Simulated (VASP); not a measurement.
The numbers are results of PBEsol GGA, VASP's PBE PAW potentials (set 64) (plane waves; VASP 6.6.1), not measurements. For the alloy's cell: Numerical set-up: 400 eV cut-off, 4×7×4 Γ-centred mesh (along axes of 8.43, 4.20 and 6.86 Å, another setting of the cell printed below), tetrahedra with Blöchl corrections, potentials Cd Se S.

```tsv
end member	E (eV/atom)	V (Å³/atom)	gap (eV)
CdS (wurtzite)	-3.4073	24.71	1.10
CdSe (wurtzite)	-3.0865	28.09	0.54
```

An ordered cell with a fraction 0.50 of the second end member relaxes to

```cif
data_Cd4S2Se2
_chemical_formula_sum 'Cd4 Se2 S2'
_space_group_name_H-M_alt 'Pmn21'
_space_group_IT_number 31
_space_group_name_Hall 'P 2ac -2'
_cell_length_a 4.20414
_cell_length_b 7.30485
_cell_length_c 6.86381
_cell_angle_alpha 90.000
_cell_angle_beta 90.000
_cell_angle_gamma 90.000
loop_
_atom_site_label
_atom_site_type_symbol
_atom_site_symmetry_multiplicity
_atom_site_Wyckoff_symbol
_atom_site_fract_x
_atom_site_fract_y
_atom_site_fract_z
_atom_site_occupancy
Cd1 Cd 2 a 0.50000 0.40664 0.49111 1
Cd2 Cd 2 a 0.50000 0.07406 0.00988 1
Se1 Se 2 a 0.00000 0.58914 0.37388 1
S1 S 2 a 0.50000 0.07792 0.37913 1
```

Problem. Estimate the mixing energy, the deviation from a linear volume and the gap.

Solution. Its energy is -3.2419 eV/atom, so the mixing energy is 5 meV/atom. The volume of 26.35 Å³/atom lies -0.2 % from the linear mean. The gap is 0.69 eV against a linear mean of 0.82 eV, a bowing parameter of 0.5 eV for this ordering.
